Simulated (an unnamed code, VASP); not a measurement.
# Al13As13H30 (AlAs wire along [111], 26 atoms a period, H-terminated) in two plane-wave programs, part 2 of 2

One calculation is typed for both programs; each brings its own data sets. How far apart do they land? Of the first pair: The structure shown is the start of the unnamed-code relaxation below; VASP solves that cell, so the two are compared at the walk's first step.

VASP 6.6.1 and the unnamed code.

So far: Starting point; the unnamed code: relaxation, PBE.

## Step 3: VASP: single point, PBE, start cell, pair 1

Level of this step: PBE; plane waves and PAW (Al, As, H) (VASP).

The same cell, functional, mesh and smearing now go to VASP, with its own data sets.

Lines of VASP's logs that name or quote its potential files are left out.

INCAR

```
SYSTEM = Al13As13H30
PREC = Accurate
ENCUT = 400
EDIFF = 1E-06
NELM = 120
ISMEAR = -1
SIGMA = 0.05
LREAL = Auto
ALGO = Normal
GGA = PE
NBANDS = 112
LORBIT = 11
LWAVE = .FALSE.
LCHARG = .FALSE.
ISIF = 2
LASPH = .TRUE.
GGA_COMPAT = .FALSE.
EFERMI = MIDGAP
KPAR = 4
```

POSCAR

```
Al13As13H30
1.0
   17.4670000000      0.0000000000      0.0000000000
    0.0000000000     16.7590000000      0.0000000000
    0.0000000000      0.0000000000      9.9246510000
Al As H
13 13 30
Direct
    0.3840178050      0.4307818486      0.0000000000
    0.5000000000      0.6401555582      0.0000000000
    0.3840178050      0.5703643415      0.3333333333
    0.5000000000      0.3609906319      0.3333333333
    0.6159821950      0.5703643415      0.3333333333
    0.2680356100      0.5005730652      0.6666666667
    0.3840178050      0.2911993556      0.6666666667
    0.3840178050      0.7099467749      0.6666666667
    0.5000000000      0.5005730652      0.6666666667
    0.6159821950      0.7099467749      0.6666666667
    0.6159821950      0.2911993556      0.6666666667
    0.7319643900      0.5005730652      0.6666666667
    0.6159821950      0.4307818486      0.0000000000
    0.3840178050      0.4307818486      0.2500000252
    0.5000000000      0.6401555582      0.2500000252
    0.6159821950      0.4307818486      0.2500000252
    0.3840178050      0.5703643415      0.5833333585
    0.5000000000      0.3609906319      0.5833333585
    0.6159821950      0.5703643415      0.5833333585
    0.2680356100      0.5005730652      0.9166666919
    0.3840178050      0.2911993556      0.9166666919
    0.3840178050      0.7099467749      0.9166666919
    0.5000000000      0.5005730652      0.9166666919
    0.6159821950      0.7099467749      0.9166666919
    0.6159821950      0.2911993556      0.9166666919
    0.7319643900      0.5005730652      0.9166666919
    0.3106279842      0.6145259860      0.2806027134
    0.5000000000      0.2726672833      0.2806027134
    0.6893720158      0.6145259860      0.2806027134
    0.3115628900      0.3871827675      0.3020588835
    0.5000000000      0.7273537204      0.3020588835
    0.6884371100      0.3871827675      0.3020588835
    0.1946458465      0.5447347097      0.6139360467
    0.2680356100      0.4122497762      0.6139360467
    0.3106279842      0.3353610001      0.6139360467
    0.3106279842      0.7541084194      0.6139360467
    0.3840178050      0.2028760666      0.6139360467
    0.4574076258      0.7541084194      0.6139360467
    0.5425923742      0.7541084194      0.6139360467
    0.6159821950      0.2028760666      0.6139360467
    0.6893720158      0.7541084194      0.6139360467
    0.6893720158      0.3353610001      0.6139360467
    0.7319643900      0.4122497762      0.6139360467
    0.8053541535      0.5447347097      0.6139360467
    0.1955806950      0.4569739841      0.9687256509
    0.2680356100      0.5877712274      0.9687256509
    0.3115628900      0.2476002745      0.9687256509
    0.3115628900      0.6663476938      0.9687256509
    0.3840178050      0.7971449370      0.9687256509
    0.4564727200      0.2476002745      0.9687256509
    0.5435272800      0.2476002745      0.9687256509
    0.6159821950      0.7971449370      0.9687256509
    0.6884371100      0.6663476938      0.9687256509
    0.6884371100      0.2476002745      0.9687256509
    0.7319643900      0.5877712274      0.9687256509
    0.8044193050      0.4569739841      0.9687256509
```

KPOINTS

```
Automatic mesh
0
Gamma
1 1 9
0 0 0
```

PAW data sets: Al, As and H (PBE family, release 64).

Started as:

```
mpirun -np 8 vasp_std
```

Numbers of over 12 decimals in the logs are rounded to 6 here.

The program printed:

```text
[banner, memory and clock lines left out]
running    8 mpi-ranks, on    1 nodes
[...]
|                                                                             |
|           W    W    AA    RRRRR   N    N  II  N    N   GGGG   !!!           |
|           W    W   A  A   R    R  NN   N  II  NN   N  G    G  !!!           |
|           W    W  A    A  R    R  N N  N  II  N N  N  G       !!!           |
|           W WW W  AAAAAA  RRRRR   N  N N  II  N  N N  G  GGG   !            |
|           WW  WW  A    A  R   R   N   NN  II  N   NN  G    G                |
|           W    W  A    A  R    R  N    N  II  N    N   GGGG   !!!           |
|                                                                             |
|     For optimal performance we recommend to set                             |
|       NCORE = 2 up to number-of-cores-per-socket                            |
|     NCORE specifies how many cores store one orbital (NPAR=cpu/NCORE).      |
|     This setting can greatly improve the performance of VASP for DFT.       |
|     The default, NCORE=1 might be grossly inefficient on modern             |
|     multi-core architectures or massively parallel machines. Do your        |
|     Unfortunately you need to use the default for GW and RPA                |
|     calculations (for HF NCORE is supported but not extensively tested      |
|     yet).                                                                   |
|                                                                             |

 LDA part: xc-table for (Slater+PW92), standard interpolation
 POSCAR, INCAR and KPOINTS ok, starting setup
[...]
entering main loop
       N       E                     dE             d eps       ncg     rms          rms(c)
DAV:   1     0.604218773952E+03    0.60422E+03   -0.33194E+04  1128   0.662E+02
DAV:   2    -0.112067091644E+03   -0.71629E+03   -0.68805E+03  1576   0.142E+02
DAV:   3    -0.217346466083E+03   -0.10528E+03   -0.10442E+03  1376   0.572E+01
DAV:   4    -0.221561111650E+03   -0.42146E+01   -0.42055E+01  1456   0.134E+01
[...]
DAV:  25    -0.207394876225E+03   -0.12794E-05   -0.71825E-08  1184   0.494E-04    0.261E-04
DAV:  26    -0.207394878300E+03   -0.20747E-05   -0.10169E-07   944   0.442E-04    0.176E-04
DAV:  27    -0.207394878649E+03   -0.34953E-06   -0.17280E-08  1040   0.211E-04
   1 F= -.20739488E+03 E0= -.20739485E+03  d E =-.623513E-04
```

OUTCAR, selected parts (step 3):

```text
  Total        7.2178347      7.2006280      4.2029469      0.0000000      0.0338151      0.0000000
  in kB        3.9804837      3.9709945      2.3178366      0.0000000      0.0186483      0.0000000
  external PRESSURE =       3.4231049 kB  Pullay stress =       0.0000000 kB

 POSITION                                       TOTAL-FORCE (eV/Angst)
 -----------------------------------------------------------------------------------
      6.70764      7.21947      0.00000         0.029574      0.021297      0.859077
      8.73350     10.72837      0.00000         0.000000     -0.025583      0.858694
      6.70764      9.55874      3.30822        -0.428153      0.254071      0.555794
      8.73350      6.04984      3.30822         0.000000     -0.490572      0.554577
     10.75936      9.55874      3.30822         0.428153      0.254071      0.555794
      4.68178      8.38910      6.61643        -0.467951      0.397375     -1.067085
      6.70764      4.88021      6.61643         0.110875     -0.596906     -1.063757
      6.70764     11.89800      6.61643        -0.574711      0.217813     -1.064681
      8.73350      8.38910      6.61643         0.000000      0.006034     -0.997409
     10.75936     11.89800      6.61643         0.574711      0.217813     -1.064681
     10.75936      4.88021      6.61643        -0.110875     -0.596906     -1.063757
     12.78522      8.38910      6.61643         0.467951      0.397375     -1.067085
     10.75936      7.21947      0.00000        -0.029574      0.021297      0.859077
      6.70764      7.21947      2.48116         0.154484      0.086336     -0.075619
[...]
-----------------------------------------------------------------------------------
    total drift:                                0.000000      0.008728     -0.000162

  FREE ENERGIE OF THE ION-ELECTRON SYSTEM (eV)
  ---------------------------------------------------
  free  energy   TOTEN  =      -207.3948786493 eV

  energy  without entropy=     -207.3948162980  energy(sigma->0) =     -207.39484747

[... 3 further parts left out ...]
[key lines of the parts left out:]
E-fermi :  -2.1655
```

## Step 4: Side by side

Known differences besides the potentials themselves: the data sets hold 264 valence electrons in the unnamed code (on its PAW soft_1 files) and 134 in VASP; the cutoff is 420 eV in the unnamed code and 400 eV in VASP (PREC = Accurate, projectors in real space). Total energies have different zeros and are not compared.

Forces on 10 of the 56 atoms, those with the largest forces and the largest differences (eV/Å; atoms numbered as in POSCAR):

| atom | unnamed code x, y, z | VASP x, y, z |
| --- | --- | --- |
| Al6 | -0.464, 0.400, -1.075 | -0.468, 0.397, -1.067 |
| Al7 | 0.115, -0.594, -1.072 | 0.111, -0.597, -1.064 |
| Al8 | -0.574, 0.213, -1.073 | -0.575, 0.218, -1.065 |
| Al9 | 0.000, 0.006, -1.002 | 0.000, 0.006, -0.997 |
| Al10 | 0.574, 0.213, -1.073 | 0.575, 0.218, -1.065 |
| Al11 | -0.115, -0.594, -1.072 | -0.111, -0.597, -1.064 |
| Al12 | 0.464, 0.400, -1.075 | 0.468, 0.397, -1.067 |
| As21 | -0.318, 0.045, -0.259 | -0.319, 0.102, -0.313 |
| As25 | 0.318, 0.045, -0.259 | 0.319, 0.102, -0.313 |
| H31 | 0.000, -0.573, -0.148 | 0.000, -0.502, -0.123 |

The forces differ by 28 meV/Å r.m.s., which is 6.7 % of the r.m.s. force of 0.408 eV/Å (both taken over all components).

## Step 5: unnamed code: relaxation, PBE

This run makes the geometry at which the two programs are then compared. The cell compared in this pair holds 2889.14 Å³, against 2905.24 Å³ for the pair before.

The structure compared here is the end of the unnamed-code relaxation.

This is the run of step 2 again, met here at its other cell.

## Step 6: VASP: single point, PBE, cell relaxed in part, pair 2

The same cell, functional, mesh and smearing now go to VASP, with its own data sets.

Changes to INCAR since step 3:

```diff
@@ -2,3 +2,3 @@
 PREC = Accurate
-ENCUT = 400
+ENCUT = 500
 EDIFF = 1E-06
```

POSCAR

```
Al13As13H30
1.0
   17.4670000000      0.0000000000      0.0000000000
    0.0000000000     16.7590000000      0.0000000000
    0.0000000000      0.0000000000      9.8696559358
Al As H
13 13 30
Direct
    0.3851652141      0.4316394652      0.0079428156
    0.5000000000      0.6389325473      0.0078833925
    0.3767333723      0.5747548932      0.3446188257
    0.5000000000      0.3521505823      0.3445174450
    0.6232666277      0.5747548932      0.3446188257
    0.2512785250      0.5165446641      0.6478552530
    0.3890165650      0.2679207245      0.6477072001
    0.3622833609      0.7170297000      0.6476533115
    0.5000000000      0.5005468097      0.6610228775
    0.6377166391      0.7170297000      0.6476533115
    0.6109834350      0.2679207245      0.6477072001
    0.7487214750      0.5165446641      0.6478552530
    0.6148347859      0.4316394652      0.0079428156
    0.3909392041      0.4349116867      0.2569387191
    0.5000000000      0.6318643295      0.2569156631
    0.6090607959      0.4349116867      0.2569387191
    0.3808937522      0.5721437166      0.5936010991
    0.5000000000      0.3571689869      0.5935324880
    0.6191062478      0.5721437166      0.5936010991
    0.2685051754      0.4925184550      0.9043608580
    0.3772529966      0.2959762548      0.9039724117
    0.3911449325      0.7137766823      0.9040569370
    0.5000000000      0.5006773700      0.9167887396
    0.6088550675      0.7137766823      0.9040569370
    0.6227470034      0.2959762548      0.9039724117
    0.7314948246      0.4925184550      0.9043608580
    0.3047626135      0.6179398990      0.2766064388
    0.5000000000      0.2655444978      0.2766205567
    0.6952373865      0.6179398990      0.2766064388
    0.3187827535      0.3915048863      0.3016857253
    0.5000000000      0.7186484530      0.3019201590
    0.6812172465      0.3915048863      0.3016857253
    0.1891726504      0.5859080815      0.6379932372
    0.2372057843      0.4286431777      0.5916817110
    0.3090567393      0.2986819006      0.5902906312
    0.2735135600      0.7381627594      0.6382362615
    0.4157799181      0.1771617846      0.6389693319
    0.4281487191      0.7734863743      0.5905738436
    0.5718512809      0.7734863743      0.5905738436
    0.5842200819      0.1771617846      0.6389693319
    0.7264864400      0.7381627594      0.6382362615
    0.6909432607      0.2986819006      0.5902906312
    0.7627942157      0.4286431777      0.5916817110
    0.8108273496      0.5859080815      0.6379932372
    0.2035164362      0.4435817163      0.9645839546
    0.2543716859      0.5669419985      0.9884072291
    0.3041590768      0.2616614172      0.9642442930
    0.3222200959      0.6894241808      0.9881562877
    0.3993348111      0.7969678761      0.9639878127
    0.4320906598      0.2459971666      0.9879038563
    0.5679093402      0.2459971666      0.9879038563
    0.6006651889      0.7969678761      0.9639878127
    0.6777799041      0.6894241808      0.9881562877
    0.6958409232      0.2616614172      0.9642442930
    0.7456283141      0.5669419985      0.9884072291
    0.7964835638      0.4435817163      0.9645839546
```

KPOINTS is that of step 3.

Started as:

```
mpirun -np 8 vasp_std
```

The program printed:

```text
[banner, memory and clock lines left out]
running    8 mpi-ranks, on    1 nodes
[...]
[... a notice as in an earlier step ...]

 LDA part: xc-table for (Slater+PW92), standard interpolation
 POSCAR, INCAR and KPOINTS ok, starting setup
[...]
entering main loop
       N       E                     dE             d eps       ncg     rms          rms(c)
DAV:   1     0.650073835018E+03    0.65007E+03   -0.36782E+04  1120   0.787E+02
DAV:   2    -0.104013970051E+03   -0.75409E+03   -0.72610E+03  1592   0.147E+02
DAV:   3    -0.219041366233E+03   -0.11503E+03   -0.11415E+03  1416   0.599E+01
DAV:   4    -0.223711320751E+03   -0.46700E+01   -0.46607E+01  1472   0.142E+01
[...]
DAV:  24    -0.211793816663E+03   -0.47131E-05   -0.29338E-07  1080   0.942E-04    0.435E-04
DAV:  25    -0.211793818683E+03   -0.20201E-05   -0.13295E-07  1064   0.590E-04    0.571E-04
DAV:  26    -0.211793819163E+03   -0.48002E-06   -0.20138E-08  1168   0.372E-04
   1 F= -.21179382E+03 E0= -.21179382E+03  d E =-.557025E-13
```

Hardware: 8 MPI ranks of Intel Xeon 6975P-C (Granite Rapids), shared host.

From OUTCAR (step 6):

```text
  Total        0.5395466      0.5400942      0.1079655      0.0000000      0.0127503      0.0000000
  in kB        0.2992066      0.2995102      0.0598725      0.0000000      0.0070707      0.0000000
  external PRESSURE =       0.2195298 kB  Pullay stress =       0.0000000 kB

 POSITION                                       TOTAL-FORCE (eV/Angst)
 -----------------------------------------------------------------------------------
      6.72768      7.23385      0.07839         0.009570      0.003611     -0.024633
      8.73350     10.70787      0.07781        -0.000000     -0.010757     -0.026275
      6.58040      9.63232      3.40127        -0.012435      0.006513     -0.004139
      8.73350      5.90169      3.40027        -0.000000     -0.022077     -0.003649
     10.88660      9.63232      3.40127         0.012435      0.006513     -0.004139
      4.38908      8.65677      6.39411        -0.007855     -0.003624     -0.012305
      6.79495      4.49008      6.39265        -0.008593     -0.008702     -0.011000
      6.32800     12.01670      6.39212        -0.004285      0.008073     -0.009392
      8.73350      8.38866      6.52407        -0.000000      0.000650      0.005053
     11.13900     12.01670      6.39212         0.004285      0.008073     -0.009392
     10.67205      4.49008      6.39265         0.008593     -0.008702     -0.011000
     13.07792      8.65677      6.39411         0.007855     -0.003624     -0.012305
     10.73932      7.23385      0.07839        -0.009570      0.003611     -0.024633
      6.82854      7.28868      2.53590         0.049426      0.026931     -0.013897
[...]
-----------------------------------------------------------------------------------
    total drift:                                0.000000     -0.036690     -0.015765

  FREE ENERGIE OF THE ION-ELECTRON SYSTEM (eV)
  ---------------------------------------------------
  free  energy   TOTEN  =      -211.7938191632 eV

  energy  without entropy=     -211.7938191632  energy(sigma->0) =     -211.79381916

[... 1 part as in an earlier step ...]

[... 2 further parts left out ...]
[key lines of the parts left out:]
E-fermi :  -2.3159
```

## Step 7: Comparison

What differs besides the data sets and the points named for the pairs above, as far as they apply: the data sets hold 264 valence electrons in the unnamed code (on its PAW soft_1 files) and 134 in VASP; the cutoff is 420 eV in the unnamed code and 500 eV in VASP (PREC = Accurate, projectors in real space). Total energies have different zeros and are not compared.

Compared:

| quantity | unnamed code | VASP | difference |
| --- | --- | --- | --- |
| pressure (GPa) | 0.00 | 0.02 | -0.03 |
| gap on the k mesh (eV) | 3.142 | 3.139 | +0.003 |

Forces on 7 of the 56 atoms, those with the largest forces and the largest differences (eV/Å; atoms numbered as in POSCAR):

| atom | unnamed code x, y, z | VASP x, y, z |
| --- | --- | --- |
| As20 | -0.006, -0.008, 0.026 | 0.055, -0.025, -0.056 |
| As21 | -0.010, -0.001, 0.028 | 0.007, 0.065, -0.055 |
| As22 | 0.004, 0.010, 0.027 | 0.054, -0.036, -0.052 |
| As24 | -0.004, 0.010, 0.027 | -0.054, -0.036, -0.052 |
| As25 | 0.010, -0.001, 0.028 | -0.007, 0.065, -0.055 |
| As26 | 0.006, -0.008, 0.026 | -0.055, -0.025, -0.056 |
| H55 | 0.008, -0.003, -0.008 | 0.023, 0.065, 0.038 |

The forces differ by 33 meV/Å r.m.s., where the r.m.s. force is 0.009 eV/Å in the unnamed code and 0.029 eV/Å in VASP: the atoms lie near their places of rest in the unnamed code, so a percentage would say little (all taken over all components). A gap on the mesh is an upper bound, since the band edges may lie between its points.

## Step 8: Outcome

```
r.m.s. force difference (single point, PBE, start cell, pair 1)           : 6.7 % of the r.m.s. force
r.m.s. force difference (single point, PBE, cell relaxed in part, pair 2) : 33 meV/Å
```

The r.m.s. force difference is 33 meV/Å (single point, PBE, cell relaxed in part, pair 2), beyond the 12 meV/Å picked in this series as the mark of a large difference. The data sets hold unlike numbers of valence electrons (264 in the unnamed code and 134 in VASP), so part of the differences may come from the potentials. What causes the difference of the single point, PBE, start cell, pair 1 pair stays open here. What causes the difference of the single point, PBE, cell relaxed in part, pair 2 pair stays open here. Such differences can come from data sets, numerical settings and the points named under the comparisons, not from the functional's error against experiment.

[Lines on the potential files, build, host, timing and source positions are cut from VASP's logs without a mark.]

[Logs are printed without paths, hosts, clocks, repeated set-up lines and the standing remarks that a program may print on its own settings, such as how far it seeks lower states.]

[Hosts, paths, dates, database ids (printed as entryN), source tags and the programs' standing remarks are cut or masked in the printed files.]

[VASP runs that did not converge can be left out without a line of their own.]
